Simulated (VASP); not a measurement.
Computed with LDA (Ceperley-Alder, Perdew-Zunger), VASP's LDA PAW potentials (set 64) (plane waves; VASP).

VASP input:

File POSCAR:
```
ZnSe
1
    0.0000000000     2.8228972691     2.8228972691
    2.8228972691     0.0000000000     2.8228972691
    2.8228972691     2.8228972691     0.0000000000
Zn Se
1 1
Direct
  0.0000000000   0.0000000000   0.0000000000
  0.2500000000   0.2500000000   0.2500000000
```

INCAR:
```
SYSTEM = ZnSe
PREC = Accurate
ENCUT = 400
EDIFF = 1E-8
NELM = 100
ALGO = Normal
LREAL = .FALSE.
LASPH = .TRUE.
ISMEAR = 0
SIGMA = 0.01
LMAXMIX = 4
LWAVE = .FALSE.
LCHARG = .FALSE.
LEPSILON = .TRUE.
```

File KPOINTS:
```
Automatic
0
gamma
8 8 8
```

POTCAR, in this order: Zn Se (LDA.64 set). Program: vasp_std.

The run wrote:

**OUTCAR**
```


 HEAD OF MICROSCOPIC STATIC DIELECTRIC TENSOR (INDEPENDENT PARTICLE, excluding Hartree and local field effects)
 ------------------------------------------------------
           8.995147    -0.000000     0.000000
           0.000000     8.995147     0.000000
           0.000000     0.000000     8.995147
 ------------------------------------------------------

 MACROSCOPIC STATIC DIELECTRIC TENSOR (including local field effects in DFT)
 ------------------------------------------------------
           8.477519     0.000000    -0.000000
          -0.000000     8.477519    -0.000000
          -0.000000    -0.000000     8.477519
 ------------------------------------------------------

 PIEZOELECTRIC TENSOR (including local field effects)  for field in x, y, z        (e  Angst)
          XX          YY          ZZ          XY          YZ          ZX
  --------------------------------------------------------------------------------
  x     0.00000    -0.00000     0.00000     0.00000    -2.03885     0.00000
  y     0.00000     0.00000    -0.00000     0.00000     0.00000    -2.03885
  z    -0.00000     0.00000     0.00000    -2.03885     0.00000     0.00000

 PIEZOELECTRIC TENSOR (including local field effects)  for field in x, y, z        (C/m^2)
          XX          YY          ZZ          XY          YZ          ZX
  --------------------------------------------------------------------------------
  x     0.00000    -0.00000     0.00000     0.00000    -0.72607     0.00000
  y     0.00000     0.00000    -0.00000     0.00000     0.00000    -0.72607
  z    -0.00000     0.00000     0.00000    -0.72607     0.00000     0.00000

 BORN EFFECTIVE CHARGES (including local field effects) (in |e|, cummulative output)
 ---------------------------------------------------------------------------------
 ion    1
    1     2.07615     0.00000     0.00000
    2     0.00000     2.07615     0.00000
    3     0.00000     0.00000     2.07615
 ion    2
    1    -2.07615    -0.00000    -0.00000
    2    -0.00000    -2.07615    -0.00000
    3    -0.00000    -0.00000    -2.07615
```
(Selected blocks of OUTCAR.)

The dielectric response may not be converged in the k-mesh; for small gaps it tends to come out too large.

The compound is ZnSe in the zinc blende structure. This cell is one point of a volume scan, at 1.04 of the reference volume.
